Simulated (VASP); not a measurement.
# ZrS2 in VASP: single point with HSE06

Aim: the single point of ZrS2 with HSE06.

All numbers are computed with VASP 6.6.1; they aren't measurements. Logs are shortened: lines on timing, memory, paths and dates and some standing lists are left out, and cuts for length are marked.

## 1. The cell of the first run

The cell holds a slab with vacuum, 3 atoms: a = 3.653 Å, b = 3.653 Å, c = 29.000 Å, α = 90.00°, β = 90.00°, γ = 120.00°.

## 2. Single point, HSE06

POSCAR

```
ZrS2
1.0
    3.6526883008      0.0000000000      0.0000000000
   -1.8263441504      3.1633208606      0.0000000000
    0.0000000000      0.0000000000     29.0000000000
Zr S
1 2
Direct
    0.0000000000      0.0000000000      0.5000000000
    0.3333333333      0.6666666667      0.5502072470
    0.6666666667      0.3333333333      0.4497927530
```

INCAR.step1

```
SYSTEM = ZrS2
ALGO = Normal
DIPOL = 0.5 0.5 0.500
EDIFF = 1E-5
ENCUT = 520
GGA = PE
IDIPOL = 3
ISIF = 2
ISMEAR = 0
LASPH = .True.
LDIPOL = .True.
LREAL = .False.
LUSENCCL = .False.
LWAVE = .True.
NBANDS = 19
NELM = 60
PREC = Accurate
SIGMA = 0.01
```

INCAR.step2

```
SYSTEM = ZrS2
ALGO = Normal
DIPOL = 0.5 0.5 0.500
EDIFF = 1E-6
ENCUT = 520
GGA = PE
HFSCREEN = 0.2079
IDIPOL = 3
ISIF = 2
ISMEAR = 0
ISTART = 1
LASPH = .True.
LCHARG = .True.
LDIPOL = .True.
LELF = .True.
LHFCALC = .True.
LREAL = .False.
LUSENCCL = .False.
LVACPOTAV = .True.
LVHAR = .True.
LWAVE = .False.
NBANDS = 19
NELM = 60
PREC = Accurate
PRECFOCK = Normal
SIGMA = 0.01
```

KPOINTS

```
k-points
0
Gamma
  6 6 1
  0 0 0
```

Potentials or basis: VASP PAW PBE potentials, release 64 (Zr_sv, S).

Started as:

```sh
cat potpaw_PBE.64/Zr_sv/POTCAR potpaw_PBE.64/S/POTCAR > POTCAR
cp INCAR.step1 INCAR
mpirun -np 1 vasp_std > vasp.out
cp INCAR.step2 INCAR
mpirun -np 1 vasp_std > vasp.out
```

OUTCAR:

```text
SYSTEM = ZrS2
   EDIFF = 1E-6
   ENCUT = 520
   GGA = PE
   HFSCREEN = 0.2079
   ISIF = 2
   ISMEAR = 0
   ISTART = 1
   LASPH = .True.
   LHFCALC = .True.
   LREAL = .False.
   NELM = 60
   PREC = Accurate
   PRECFOCK = Normal

 ion  position               nearest neighbor table
   1  0.000  0.000  0.500-   2 2.56   3 2.56   3 2.56   2 2.56   3 2.56   2 2.56
   2  0.333  0.667  0.550-   1 2.56   1 2.56   1 2.56
   3  0.667  0.333  0.450-   1 2.56   1 2.56   1 2.56

  LATTYP: Found a hexagonal cell.
 ALAT       =     3.6526883008
 C/A-ratio  =     7.9393579774

  Lattice vectors:

 A1 = (   3.6526883008,   0.0000000000,   0.0000000000)
 A2 = (  -1.8263441504,   3.1633208606,   0.0000000000)
 A3 = (   0.0000000000,   0.0000000000,  29.0000000000)

Analysis of symmetry for initial positions (statically):
=====================================================================
 Subroutine PRICEL returns:
 Original cell was already a primitive cell.

 Routine SETGRP: Setting up the symmetry group for a
 hexagonal supercell.

 Subroutine GETGRP returns: Found 12 space group operations
 (whereof 12 operations were pure point group operations)
 out of a pool of 24 trial point group operations.

The static configuration has the point symmetry D_3d.

Analysis of symmetry for dynamics (positions and initial velocities):
=====================================================================
 Subroutine PRICEL returns:
 Original cell was already a primitive cell.

 Routine SETGRP: Setting up the symmetry group for a
 hexagonal supercell.

 Subroutine GETGRP returns: Found 12 space group operations
 (whereof 12 operations were pure point group operations)
 out of a pool of 24 trial point group operations.

The dynamic configuration has the point symmetry D_3d.

 Subroutine INISYM returns: Found 12 space group operations
 (whereof 12 operations are pure point group operations),
 and found     1 'primitive' translations

----------------------------------------------------------------------------------------

                                     Primitive cell

  volume of cell :     335.0841

  direct lattice vectors                    reciprocal lattice vectors
     3.652688301  0.000000000  0.000000000     0.273770965  0.158061740 -0.000000000
    -1.826344150  3.163320861  0.000000000     0.000000000  0.316123480  0.000000000
     0.000000000  0.000000000 29.000000000     0.000000000 -0.000000000  0.034482759

  length of vectors
     3.652688301  3.652688301 29.000000000     0.316123480  0.316123480  0.034482759

  position of ions in fractional coordinates (direct lattice)
     0.000000000  0.000000000  0.500000000
     0.333333333  0.666666667  0.550207247
     0.666666667  0.333333333  0.449792753

  ion indices of the primitive-cell ions
   primitive index   ion index
                 1           1
                 2           2
                 3           3

----------------------------------------------------------------------------------------

 KPOINTS: k-points

Automatic generation of k-mesh.
 Grid dimensions read from file:
 generate k-points for:    6    6    1

 Generating k-lattice:

  Cartesian coordinates                     Fractional coordinates (reciprocal lattice)
     0.045628494  0.026343623 -0.000000000     0.166666667  0.000000000  0.000000000
     0.000000000  0.052687247  0.000000000     0.000000000  0.166666667  0.000000000
     0.000000000 -0.000000000  0.034482759     0.000000000  0.000000000  1.000000000

  Length of vectors
     0.052687247  0.052687247  0.034482759

  Shift w.r.t. Gamma in fractional coordinates (k-lattice)
     0.000000000  0.000000000  0.000000000

 Subroutine IBZKPT returns following result:
 ===========================================

 Found      7 irreducible k-points:

 Following reciprocal coordinates:
            Coordinates               Weight
  0.000000  0.000000  0.000000      1.000000
  0.166667  0.000000  0.000000      6.000000
  0.333333  0.000000  0.000000      6.000000
  0.500000  0.000000  0.000000      3.000000
  0.166667  0.166667  0.000000      6.000000
  0.333333  0.166667  0.000000     12.000000
  0.333333  0.333333  0.000000      2.000000
   k-points           NKPTS =      7   k-points in BZ     NKDIM =     36   number of bands    NBANDS=     19
   number of dos      NEDOS =    301   number of ions     NIONS =      3
   total plane-waves  NPLWV = 169344
   dimension x,y,z NGX =    28 NGY =   28 NGZ =  216
   dimension x,y,z NGXF=    56 NGYF=   56 NGZF=  432
   ions per type =               1   2
   NGX,Y,Z   is equivalent  to a cutoff of  12.74, 12.74, 12.38 a.u.
   NGXF,Y,Z  is equivalent  to a cutoff of  25.49, 25.49, 24.76 a.u.
 SYSTEM =  ZrS2
   PREC   = accura    normal or accurate (medium, high low for compatibility)
   ISTART =      1    job   : 0-new  1-cont  2-samecut
   ICHARG =      0    charge: 1-file 2-atom 10-const
   ISPIN  =      1    spin polarized calculation?
   LNONCOLLINEAR =      F non collinear calculations
   LSORBIT =      F    spin-orbit coupling
   LASPH  =      T    aspherical Exc in radial PAW
   ENCUT  =  520.0 eV  38.22 Ry    6.18 a.u.   6.79  6.79 53.92*2*pi/ulx,y,z
   NELM   =     60;   NELMIN=  2; NELMDL=  0     # of ELM steps
   EDIFF  = 0.1E-05   stopping-criterion for ELM
   LREAL  =      F    real-space projection
   EDIFFG = 0.1E-04   stopping-criterion for IOM
   NSW    =      0    number of steps for IOM
   IBRION =     -1    ionic relax: 0-MD 1-quasi-New 2-CG
   NFREE  =      0    steps in history (QN), initial steepest desc. (CG)
   ISIF   =      2    stress and relaxation
   ISYM   =      3    0-nonsym 1-usesym 2-fastsym
   POTIM  = 0.5000    time-step for ionic-motion
   TEBEG  =    0.0;   TEEND  =   0.0 temperature during run
   PSTRESS=    0.0 pullay stress
   NELECT =      24.0000    total number of electrons
   NUPDOWN=      -1.0000    fix difference up-down
   EMIN   =  10.00;   EMAX   =-10.00  energy-range for DOS
   EFERMI =   0.00;   METHOD = LEGACY
   ISMEAR =     0;   SIGMA  =   0.01  broadening in eV -4-tet -1-fermi 0-gaus
   EFERMI_NEDOS =   21; number of points for ismear=-14 and -15
   IALGO  =     38    algorithm
   IMIX   =      1    mixing-type and parameters
     AMIX     =   0.40;   BMIX     =  1.00
     AMIX_MAG =   1.60;   BMIX_MAG =  1.00
  volume/ion in A,a.u.               =     111.69       753.75
  Fermi-wavevector in a.u.,A,eV,Ry     =   0.679872  1.284772  6.288970  0.462226
  Thomas-Fermi vector in A             =   1.758197
   LORBIT       =      0    0 simple, 1 ext, 2 COOP (PROOUT), +10 PAW based schemes
   GGA     = PE    functional components
   LHFCALC =     T    Hartree Fock is set to
   PRECFOCK=normal    Normal, Fast or Accurate (Low or Medium for compatibility)
   ENCUT4O =  -1.0   cutoff for four orbital integrals eV
   NKREDX  =     1    reduce k-point grid by
   NKREDY  =     1    reduce k-point grid by
   NKREDZ  =     1    reduce k-point grid by
   AEXX    =    0.2500 exact exchange contribution
   HFSCREEN=    0.2079 screening length (either q_TF or 0.3 A-1)
   HFSCREENC=   0.2079 screening length for correlation (either q_TF or 0.3 A-1)
   ENCUTFOCK=  -1.0 apply spherical cutoff to Coloumb kernel
   IVDW    =     0    specifies the selected vdW correction
   LEPSILON=     F    determine dielectric tensor
   LRPA    =     F    only Hartree local field effects (RPA)
 non-spin polarized calculation
 Gauss-broadening in eV      SIGMA  =   0.01
  energy-cutoff  :      520.00
  volume of cell :      335.08
 maximum number of plane-waves:      9057
 NGX is ok and might be reduce to    28
  NGX = 24; NGY = 24; NGZ =168

 number of electron      24.0000001 magnetization

 dipolmoment           0.000000      0.000000     -0.000000 electrons x Angstroem

 Free energy of the ion-electron system (eV)
  ---------------------------------------------------
  ext. energy  EPLUGINS =         0.00000000
  ---------------------------------------------------
  free energy    TOTEN  =       -25.43708946 eV

  energy without entropy =      -25.43708946  energy(sigma->0) =      -25.43708946

 E-fermi :  -4.7066     XC(G=0):  -1.8756

 val. band max:       -4.7707284251   @ k =   0.0000   0.0000   0.0000
 cond. band min:      -2.8538906862   @ k =   0.5000   0.0000   0.0000
 fundamental gap:      1.9168377389
 Fermi energy:        -4.7065609710

 k-point     1 :       0.0000    0.0000    0.0000
  band No.  band energies     occupation
      1     -57.0386      2.00000
      2     -33.7143      2.00000
      3     -33.5280      2.00000
      4     -33.5280      2.00000
      5     -18.5494      2.00000
      6     -17.2533      2.00000
[... 11 lines left out ...]
     18       1.6532      0.00000
     19       2.0346      0.00000

 k-point     2 :       0.1667    0.0000    0.0000
  band No.  band energies     occupation
      1     -57.0328      2.00000
      2     -33.6969      2.00000
      3     -33.6102      2.00000
      4     -33.5458      2.00000
      5     -18.2445      2.00000
      6     -17.2952      2.00000
[... 11 lines left out ...]
     18       2.3063      0.00000
     19       2.5492      0.00000

 k-point     3 :       0.3333    0.0000    0.0000
  band No.  band energies     occupation
      1     -57.0213      2.00000
      2     -33.7713      2.00000
      3     -33.6610      2.00000
      4     -33.5809      2.00000
      5     -17.6794      2.00000
      6     -17.2708      2.00000
[... 11 lines left out ...]
     18       3.0691      0.00000
     19       3.7037      0.00000

 k-point     4 :       0.5000    0.0000    0.0000
  band No.  band energies     occupation
      1     -57.0155      2.00000
      2     -33.8494      2.00000
      3     -33.6434      2.00000
      4     -33.5983      2.00000
      5     -17.6050      2.00000
      6     -16.9989      2.00000
[... 11 lines left out ...]
     18       2.8063      0.00000
     19       3.4814      0.00000

 k-point     5 :       0.1667    0.1667    0.0000
  band No.  band energies     occupation
      1     -57.0242      2.00000
      2     -33.7155      2.00000
      3     -33.6710      2.00000
      4     -33.5878      2.00000
      5     -17.7631      2.00000
      6     -17.3473      2.00000
[... 11 lines left out ...]
     18       3.1903      0.00000
     19       3.4002      0.00000

 k-point     6 :       0.3333    0.1667    0.0000
  band No.  band energies     occupation
      1     -57.0155      2.00000
      2     -33.8076      2.00000
      3     -33.6469      2.00000
      4     -33.6387      2.00000
      5     -17.4635      2.00000
      6     -17.1568      2.00000
[... 11 lines left out ...]
     18       3.7196      0.00000
     19       4.2802      0.00000

 k-point     7 :       0.3333    0.3333    0.0000
  band No.  band energies     occupation
      1     -57.0126      2.00000
      2     -33.7491      2.00000
      3     -33.7491      2.00000
      4     -33.6357      2.00000
      5     -17.2272      2.00000
      6     -17.2272      2.00000
[... 11 lines left out ...]
     18       4.9489      0.00000
     19       5.3233      0.00000

------------------------ aborting loop because EDIFF is reached ----------------------------------------

  FORCE on cell =-STRESS in cart. coord.  units (eV):
  Direction    XX          YY          ZZ          XY          YZ          ZX
  --------------------------------------------------------------------------------------
  -------------------------------------------------------------------------------------
  Total        0.2485233      0.2485233     -0.4680642     -0.0000000      0.0000000      0.0000000
  in kB        1.1882936      1.1882936     -2.2380106     -0.0000000      0.0000000      0.0000000
  external PRESSURE =       0.0461922 kB  Pullay stress =       0.0000000 kB

 VOLUME and BASIS-vectors are now :
 -----------------------------------------------------------------------------
  energy-cutoff  :      520.00
  volume of cell :      335.08
      direct lattice vectors                 reciprocal lattice vectors
     3.652688301  0.000000000  0.000000000     0.273770965  0.158061740 -0.000000000
    -1.826344150  3.163320861  0.000000000     0.000000000  0.316123480  0.000000000
     0.000000000  0.000000000 29.000000000     0.000000000 -0.000000000  0.034482759

 POSITION                                       TOTAL-FORCE (eV/Angst)
 -----------------------------------------------------------------------------------
      0.00000      0.00000     14.50000         0.000000      0.000000      0.000000
     -0.00000      2.10888     15.95601         0.000000      0.000000     -0.143207
      1.82634      1.05444     13.04399        -0.000000     -0.000000      0.143207
 -----------------------------------------------------------------------------------
    total drift:                                0.000000      0.000000     -0.000000

  FREE ENERGIE OF THE ION-ELECTRON SYSTEM (eV)
  ---------------------------------------------------
  free  energy   TOTEN  =       -25.4370894633 eV

  energy  without entropy=      -25.4370894633  energy(sigma->0) =      -25.43708946

 vacuum level on the upper side and lower side of the slab         2.231         2.231
```

Wall time 12 min (1 × NVIDIA H100 80GB with 1 thread of AMD EPYC 7R13 (Zen 3), shared host); peak memory 1.4 GiB.

Results:

| Item | Value |
| --- | --- |
| Free energy | -25.4371 eV |
| Largest force | 0.143 eV/Å |
| Band gap on the k mesh | 1.92 eV (least direct gap 2.59 eV) |

Forces on the atoms (eV/Å):
```
Zr   0.000  0.000  0.000
S    0.000  0.000 -0.143
S    0.000  0.000  0.143
```

Caveat: the PAW data sets were made with another functional, which shifts forces and pressure a little.
